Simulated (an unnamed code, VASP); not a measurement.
# Te2Pt in two plane-wave programs

Aim: how closely do two programs agree when they are given the same cell, functional and k mesh? The cell is taken from a series of runs on this material, whose earlier steps may have relaxed, scaled, displaced or heated it; both programs get it as it stands.

Calculated with the unnamed code; plane waves, with VASP 6.6.1 beside it; PBE.

## 1. The structure

The cell holds 3 atoms: 1 Pt and 2 Te. Its edges and angles: a = 3.904 Å, b = 3.904 Å, c = 31.000 Å, α = 90.0°, β = 90.0°, γ = 120.0°. Vacuum lies along c.

## 2. VASP: zone-centre phonons, PBE

Second derivatives magnify differences that forces hide, and they need a tight electronic threshold.

Lines of VASP's logs that name or quote its potential files are left out.

Input file INCAR:

```
SYSTEM = Te2Pt
PREC = Accurate
ENCUT = 500
EDIFF = 1E-08
NELM = 120
ISMEAR = 1
SIGMA = 0.2
LREAL = .FALSE.
ALGO = Normal
GGA = PE
NBANDS = 17
LASPH = .TRUE.
LORBIT = 11
LWAVE = .FALSE.
LCHARG = .FALSE.
ISIF = 2
IBRION = 8
GGA_COMPAT = .FALSE.
NELMDL = -8
KPAR = 2
```

Input file POSCAR:

```
Te2Pt
1.0
    3.9035773718      0.0000000000      0.0000000000
   -1.9517886859      3.3805971697      0.0000000000
    0.0000000000      0.0000000000     31.0000000000
Pt Te
1 2
Direct
    0.3333333333      0.6666666667      0.3225806452
    0.6666666666      0.3333333334      0.3724538086
    0.6666666666      0.3333333334      0.2727074818
```

Input file KPOINTS:

```
Automatic mesh
0
Gamma
12 12 1
0 0 0
```

PAW data sets: Pt and Te (PBE family, release 64).

Run with:

```console
mpirun -np 2 vasp_std
```

Numbers of over 12 decimals in the logs are rounded to 6 here.

Output:

```text
[banner, memory and clock lines left out]
running    2 mpi-ranks, on    1 nodes
 distrk:  each k-point on    1 cores,    2 groups
 distr:  one band on    1 cores,    1 groups

 POSCAR found type information on POSCAR PtTe
 POSCAR found :  2 types and       3 ions
 LDA part: xc-table for (Slater+PW92), standard interpolation
 POSCAR, INCAR and KPOINTS ok, starting setup
 FFT: planning ... GRIDC
 FFT: planning ... GRID_SOFT
 FFT: planning ... GRID
 WAVECAR not read
 entering main loop
       N       E                     dE             d eps       ncg     rms          rms(c)
DAV:   1     0.159109850539E+03    0.15911E+03   -0.62669E+03   646   0.860E+02
DAV:   2     0.592127235450E+01   -0.15319E+03   -0.14581E+03  1068   0.142E+02
DAV:   3    -0.125414512892E+02   -0.18463E+02   -0.18165E+02   843   0.609E+01
DAV:   4    -0.129145150321E+02   -0.37306E+00   -0.37113E+00   852   0.102E+01
DAV:   5    -0.129228465729E+02   -0.83315E-02   -0.83306E-02  1077   0.157E+00
DAV:   6    -0.129229129323E+02   -0.66359E-04   -0.66359E-04   910   0.118E-01
DAV:   7    -0.129229163216E+02   -0.33893E-05   -0.33891E-05  1073   0.226E-02
DAV:   8    -0.129229163728E+02   -0.51193E-07   -0.51345E-07   933   0.230E-03    0.129E+01
DAV:   9    -0.127025055344E+02    0.22041E+00   -0.13940E+00   660   0.922E+00    0.803E+00
DAV:  10    -0.127416692357E+02   -0.39164E-01   -0.12608E+00   774   0.954E+00    0.273E+00
DAV:  11    -0.125889358534E+02    0.15273E+00   -0.55356E-01   730   0.609E+00    0.396E-01
DAV:  12    -0.125914129527E+02   -0.24771E-02   -0.37400E-02   855   0.112E+00    0.293E-01
DAV:  13    -0.125907170709E+02    0.69588E-03   -0.26242E-03   841   0.401E-01    0.117E-01
DAV:  14    -0.125907238164E+02   -0.67455E-05   -0.96161E-05   874   0.703E-02    0.646E-02
[...]
DAV:  24    -0.125908607912E+02   -0.84934E-06   -0.38184E-08   620   0.600E-04    0.477E-04
DAV:  25    -0.125908610969E+02   -0.30574E-06   -0.31615E-09   658   0.274E-04    0.218E-04
DAV:  26    -0.125908612216E+02   -0.12468E-06   -0.33137E-09   618   0.383E-04    0.190E-04
DAV:  27    -0.125908612860E+02   -0.64424E-07    0.17657E-10   672   0.829E-05    0.995E-05
DAV:  28    -0.125908613638E+02   -0.77802E-07   -0.94887E-10   639   0.117E-04    0.100E-04
DAV:  29    -0.125908613850E+02   -0.21161E-07    0.38887E-10   676   0.681E-05    0.463E-05
DAV:  30    -0.125908614035E+02   -0.18475E-07    0.30077E-10   636   0.959E-05    0.239E-05
DAV:  31    -0.125908614070E+02   -0.35755E-08    0.44423E-10   641   0.214E-05
   1 F= -.12590861E+02 E0= -.12589593E+02  d E =-.380601E-02
 Linear response reoptimize wavefunctions to high precision
DAV:   1    -0.125908614092E+02   -0.22096E-08    0.46207E-10   510   0.133E-05
DAV:   2    -0.125908614092E+02    0.80945E-10    0.46452E-10   606   0.352E-06
 Linear response DOF=           4
 Linear response progress:
  Degree of freedom:   1/  4
       N       E                     dE             d eps       ncg     rms          rms(c)
RMM:   1    -0.259198775888E+00   -0.25920E+00   -0.27465E-01  4575   0.327E+00
RMM:   2    -0.255053183793E+00    0.41456E-02   -0.62063E-03  3863   0.461E-01    0.163E-01
RMM:   3    -0.255187607787E+00   -0.13442E-03   -0.27903E-04  3818   0.104E-01    0.999E-02
RMM:   4    -0.255804191001E+00   -0.61658E-03   -0.44311E-04  3993   0.114E-01    0.180E-02
RMM:   5    -0.255731759049E+00    0.72432E-04   -0.20277E-05  4038   0.302E-02    0.791E-03
RMM:   6    -0.255713443247E+00    0.18316E-04   -0.41006E-06  4107   0.109E-02    0.168E-03
RMM:   7    -0.255702417090E+00    0.11026E-04   -0.39250E-06  4268   0.479E-03    0.101E-03
RMM:   8    -0.255692668395E+00    0.97487E-05   -0.45330E-06  4190   0.152E-03    0.213E-04
RMM:   9    -0.255691332766E+00    0.13356E-05    0.46882E-07  4506   0.418E-04    0.122E-04
RMM:  10    -0.255690964762E+00    0.36800E-06   -0.62915E-08  4305   0.207E-04    0.313E-05
RMM:  11    -0.255691295000E+00   -0.33024E-06   -0.13557E-08  4597   0.662E-05    0.139E-05
RMM:  12    -0.255691503734E+00   -0.20873E-06   -0.12865E-08  4484   0.370E-05    0.534E-06
RMM:  13    -0.255691540948E+00   -0.37215E-07   -0.20430E-09  4571   0.254E-05    0.122E-06
RMM:  14    -0.255691534592E+00    0.63560E-08   -0.13784E-08  4562   0.174E-05    0.983E-07
 first order change of Fermi-energy   0.21308E-03
 force on displaced ion       1 direction 1 :  -5.324  -0.006   0.000
 Linear response progress:
  Degree of freedom:   2/  4
       N       E                     dE             d eps       ncg     rms          rms(c)
RMM:   1    -0.286645187326E+00   -0.28665E+00   -0.26019E-01  1216   0.319E+00
RMM:   2    -0.281855483997E+00    0.47897E-02   -0.62824E-03  1012   0.490E-01    0.193E-01
RMM:   3    -0.281979255124E+00   -0.12377E-03   -0.39087E-04  1094   0.110E-01    0.113E-01
RMM:   4    -0.282190425052E+00   -0.21117E-03   -0.22029E-04  1108   0.660E-02    0.626E-02
RMM:   5    -0.282418774884E+00   -0.22835E-03   -0.12008E-04  1128   0.513E-02    0.770E-03
RMM:   6    -0.282405121941E+00    0.13653E-04   -0.36689E-06  1110   0.112E-02    0.486E-03
RMM:   7    -0.282383220784E+00    0.21901E-04   -0.21676E-06  1113   0.777E-03    0.138E-03
RMM:   8    -0.282385427455E+00   -0.22067E-05   -0.33194E-07  1118   0.307E-03    0.932E-04
RMM:   9    -0.282381121057E+00    0.43064E-05   -0.89840E-08  1147   0.946E-04    0.371E-04
RMM:  10    -0.282380899246E+00    0.22181E-06   -0.31533E-09  1136   0.525E-04    0.165E-04
RMM:  11    -0.282381369485E+00   -0.47024E-06    0.11263E-08  1163   0.243E-04    0.737E-05
RMM:  12    -0.282381520289E+00   -0.15080E-06    0.78309E-08  1180   0.118E-04    0.295E-05
RMM:  13    -0.282381480219E+00    0.40070E-07   -0.17521E-08  1184   0.651E-05    0.202E-05
RMM:  14    -0.282381581987E+00   -0.10177E-06    0.34082E-08  1253   0.121E-04    0.254E-05
RMM:  15    -0.282381581366E+00    0.62141E-09   -0.68671E-08  1236   0.637E-05    0.128E-05
 first order change of Fermi-energy  -0.27977E-03
 force on displaced ion       1 direction 3 :   0.000  -0.000  -5.283
 Linear response progress:
  Degree of freedom:   3/  4
       N       E                     dE             d eps       ncg     rms          rms(c)
RMM:   1    -0.411508642965E-01   -0.41151E-01    0.30172E-02  6198   0.104E+00
RMM:   2    -0.405982229512E-01    0.55264E-03   -0.19501E-03  4122   0.222E-01    0.750E-02
RMM:   3    -0.405091785040E-01    0.89044E-04   -0.15853E-04  4101   0.600E-02    0.478E-02
RMM:   4    -0.404337425510E-01    0.75436E-04   -0.48781E-05  4267   0.272E-02    0.163E-02
RMM:   5    -0.404124115848E-01    0.21331E-04   -0.82289E-06  4407   0.901E-03    0.451E-03
RMM:   6    -0.404103590732E-01    0.20525E-05    0.19289E-06  4490   0.333E-03    0.180E-03
RMM:   7    -0.404103479821E-01    0.11091E-07    0.41051E-07  4520   0.948E-04    0.113E-03
RMM:   8    -0.404099503873E-01    0.39759E-06    0.74859E-07  4458   0.457E-04    0.244E-04
RMM:   9    -0.404099110391E-01    0.39348E-07   -0.14521E-08  4532   0.339E-04    0.881E-05
RMM:  10    -0.404098690625E-01    0.41977E-07    0.10114E-07  4510   0.106E-04    0.185E-05
RMM:  11    -0.404098896264E-01   -0.20564E-07   -0.25481E-08  4591   0.368E-05    0.677E-06
RMM:  12    -0.404099100511E-01   -0.20425E-07   -0.63346E-09  4644   0.188E-05    0.311E-06
RMM:  13    -0.404099167227E-01   -0.66715E-08    0.69977E-09  4484   0.140E-05    0.148E-06
 first order change of Fermi-energy  -0.21092E-04
 force on displaced ion       2 direction 1 :  -3.164  -0.001  -0.003
 Linear response progress:
  Degree of freedom:   4/  4
       N       E                     dE             d eps       ncg     rms          rms(c)
RMM:   1    -0.754790633247E-01   -0.75479E-01    0.35233E-02  1480   0.101E+00
RMM:   2    -0.751390791516E-01    0.33998E-03   -0.17140E-03  1041   0.224E-01    0.194E-01
RMM:   3    -0.749798359163E-01    0.15924E-03   -0.23971E-04  1127   0.796E-02    0.121E-01
RMM:   4    -0.749654958441E-01    0.14340E-04   -0.27876E-04  1147   0.676E-02    0.664E-02
RMM:   5    -0.748634465916E-01    0.10205E-03   -0.83488E-05  1133   0.397E-02    0.156E-02
RMM:   6    -0.748654376324E-01   -0.19910E-05   -0.27700E-06  1123   0.897E-03    0.106E-02
RMM:   7    -0.748704352098E-01   -0.49976E-05   -0.19678E-06  1145   0.757E-03    0.272E-03
RMM:   8    -0.748692076579E-01    0.12276E-05   -0.47603E-07  1148   0.379E-03    0.908E-04
RMM:   9    -0.748698354208E-01   -0.62776E-06   -0.40938E-08  1149   0.966E-04    0.562E-04
RMM:  10    -0.748707112960E-01   -0.87588E-06   -0.74047E-08  1156   0.449E-04    0.280E-04
RMM:  11    -0.748718308942E-01   -0.11196E-05   -0.10949E-07  1162   0.259E-04    0.135E-04
RMM:  12    -0.748733202036E-01   -0.14893E-05   -0.61467E-08  1174   0.295E-04    0.985E-05
RMM:  13    -0.748740079049E-01   -0.68770E-06   -0.13618E-07  1197   0.167E-04    0.734E-05
RMM:  14    -0.748745988838E-01   -0.59098E-06   -0.35226E-08  1204   0.119E-04    0.322E-05
RMM:  15    -0.748746418165E-01   -0.42933E-07   -0.12027E-07  1232   0.742E-05    0.188E-05
RMM:  16    -0.748746609171E-01   -0.19101E-07   -0.52860E-08  1206   0.305E-05    0.110E-05
RMM:  17    -0.748746685418E-01   -0.76247E-08   -0.42136E-08  1257   0.412E-05    0.524E-06
 first order change of Fermi-energy  -0.10965E+01
 force on displaced ion       2 direction 3 :  -0.000   0.000  -7.060
 Linear response finished
```

OUTCAR, selected parts (step 2):

```text
ion  position               nearest neighbor table
   1  0.333  0.667  0.323-   2 2.73   3 2.73   2 2.73   3 2.73   2 2.73   3 2.73
   2  0.667  0.333  0.372-   1 2.73   1 2.73   1 2.73   3 3.09
   3  0.667  0.333  0.273-   1 2.73   1 2.73   1 2.73   2 3.09

  LATTYP: Found a hexagonal cell.
 ALAT       =     3.9035773718
 C/A-ratio  =     7.9414334718

 Subroutine GETGRP returns: Found 12 space group operations
 (whereof  6 operations were pure point group operations)

The static configuration has the point symmetry C_3v.
 The point group associated with its full space group is D_3h.

 Found     19 irreducible k-points:

   k-points           NKPTS =     19   k-points in BZ     NKDIM =     19   number of bands    NBANDS=     17

   dimension x,y,z NGX =    28 NGY =   28 NGZ =  240
   dimension x,y,z NGXF=    56 NGYF=   56 NGZF=  480

   ENCUT  =  500.0 eV  36.75 Ry    6.06 a.u.   7.12  7.12 56.52*2*pi/ulx,y,z

   NELECT =      22.0000    total number of electrons

 k-points in reciprocal lattice and weights: Automatic mesh
   0.00000000  0.00000000  0.00000000       0.007
   0.08333333 -0.00000000  0.00000000       0.042
   0.16666667 -0.00000000  0.00000000       0.042
   0.25000000 -0.00000000  0.00000000       0.042
   0.33333333 -0.00000000  0.00000000       0.042
   0.41666667  0.00000000  0.00000000       0.042
   0.50000000 -0.00000000  0.00000000       0.021
   0.08333333  0.08333333  0.00000000       0.042
   0.16666667  0.08333333  0.00000000       0.083
[...]
0.33333333  0.25000000  0.00000000       0.083
   0.33333333  0.33333333  0.00000000       0.014

 average (electrostatic) potential at core
       1 -76.2725       2 -97.1852       3 -97.1852

  Total       -0.0712582     -0.0712582     -0.0711609      0.0000000      0.0000000      0.0000000
  in kB       -0.2790793     -0.2790793     -0.2786981      0.0000000      0.0000000      0.0000000
  external PRESSURE =      -0.2789523 kB  Pullay stress =       0.0000000 kB

  energy-cutoff  :      500.00
  volume of cell :      409.09
      direct lattice vectors                 reciprocal lattice vectors
     3.903577372  0.000000000  0.000000000     0.256175273  0.147902863  0.000000000
    -1.951788686  3.380597170  0.000000000     0.000000000  0.295805726  0.000000000
     0.000000000  0.000000000 31.000000000     0.000000000  0.000000000  0.032258065

 POSITION                                       TOTAL-FORCE (eV/Angst)
 -----------------------------------------------------------------------------------
     -0.00000      2.25373     10.00000        -0.000000      0.000000      0.000000
      1.95179      1.12687     11.54607         0.000000     -0.000000     -0.018545
      1.95179      1.12687      8.45393         0.000000     -0.000000      0.018545
 -----------------------------------------------------------------------------------
    total drift:                                0.000001     -0.000000      0.000008

 Eigenvectors and eigenvalues of the dynamical matrix
 ----------------------------------------------------

   1 f  =    4.688057 THz    29.455934 2PiTHz  156.376763 cm-1    19.388239 meV
             X         Y         Z           dx          dy          dz
     -0.000000  2.253731 10.000000     0.000000    0.000000   -0.000000
      1.951789  1.126866 11.546068     0.000000    0.000000   -0.707107
      1.951789  1.126866  8.453932    -0.000000   -0.000000    0.707107

   2 f  =    3.430526 THz    21.554631 2PiTHz  114.430033 cm-1    14.187510 meV
             X         Y         Z           dx          dy          dz
     -0.000000  2.253731 10.000000     0.000004   -0.752850    0.000000
      1.951789  1.126866 11.546068    -0.000002    0.465412   -0.000000
      1.951789  1.126866  8.453932    -0.000002    0.465412   -0.000000

   3 f  =    3.430526 THz    21.554631 2PiTHz  114.430033 cm-1    14.187510 meV
             X         Y         Z           dx          dy          dz
     -0.000000  2.253731 10.000000    -0.752850   -0.000004   -0.000000
      1.951789  1.126866 11.546068     0.465412    0.000002   -0.000000
      1.951789  1.126866  8.453932     0.465412    0.000002   -0.000000

   4 f  =    3.418426 THz    21.478606 2PiTHz  114.026430 cm-1    14.137469 meV
             X         Y         Z           dx          dy          dz
     -0.000000  2.253731 10.000000     0.000000    0.000000    0.752621
      1.951789  1.126866 11.546068     0.000000   -0.000000   -0.465597
      1.951789  1.126866  8.453932    -0.000000   -0.000000   -0.465597

   5 f  =    2.649611 THz    16.647996 2PiTHz   88.381503 cm-1    10.957905 meV
             X         Y         Z           dx          dy          dz
     -0.000000  2.253731 10.000000    -0.000000    0.000000   -0.000000
      1.951789  1.126866 11.546068     0.000006    0.707107   -0.000000
      1.951789  1.126866  8.453932    -0.000006   -0.707107   -0.000000

   6 f  =    2.649611 THz    16.647996 2PiTHz   88.381503 cm-1    10.957905 meV
             X         Y         Z           dx          dy          dz
     -0.000000  2.253731 10.000000    -0.000000    0.000000    0.000000
      1.951789  1.126866 11.546068     0.707107   -0.000006   -0.000000
      1.951789  1.126866  8.453932    -0.707107    0.000006    0.000000

   7 f/i=    0.000085 THz     0.000531 2PiTHz    0.002819 cm-1     0.000350 meV
             X         Y         Z           dx          dy          dz
     -0.000000  2.253731 10.000000    -0.656032    0.053282    0.000000
      1.951789  1.126866 11.546068    -0.530598    0.043094    0.000000
      1.951789  1.126866  8.453932    -0.530598    0.043094    0.000000

   8 f/i=    0.000085 THz     0.000531 2PiTHz    0.002819 cm-1     0.000350 meV
             X         Y         Z           dx          dy          dz
     -0.000000  2.253731 10.000000     0.053282    0.656032    0.000000
      1.951789  1.126866 11.546068     0.043094    0.530598    0.000000
      1.951789  1.126866  8.453932     0.043094    0.530598    0.000000

   9 f/i=    0.001103 THz     0.006931 2PiTHz    0.036795 cm-1     0.004562 meV
             X         Y         Z           dx          dy          dz
     -0.000000  2.253731 10.000000    -0.000000    0.000000   -0.658454
      1.951789  1.126866 11.546068    -0.000000    0.000000   -0.532184
      1.951789  1.126866  8.453932    -0.000000    0.000000   -0.532184

 ELASTIC MODULI CONTR FROM IONIC RELAXATION (kBar)
 Direction    XX          YY          ZZ          XY          YZ          ZX
 --------------------------------------------------------------------------------
 XX        -111.3437    -49.9541   -131.8144     -0.0000      0.0000      0.0000
 YY         -49.9541   -111.3437   -131.8144      0.0000     -0.0000     -0.0000
 ZZ        -131.8144   -131.8144   -215.4403     -0.0000     -0.0000     -0.0000
 XY          -0.0000      0.0000     -0.0000    -30.6948     -0.0000      0.0000
 YZ           0.0000     -0.0000     -0.0000     -0.0000    -64.3700      0.0000
 ZX           0.0000     -0.0000     -0.0000      0.0000      0.0000    -60.9472
 --------------------------------------------------------------------------------
```

(Part 1 of 2 ends here.)

[Lines on the potential files, build, host, timing and source positions are cut from VASP's logs without a mark.]

[Logs are printed without paths, hosts, clocks, repeated set-up lines and the standing remarks that a program may print on its own settings, such as how far it seeks lower states.]

[Hosts, paths, dates, database ids (printed as entryN), source tags and the programs' standing remarks are cut or masked in the printed files.]

[VASP runs that did not converge can be left out without a line of their own.]
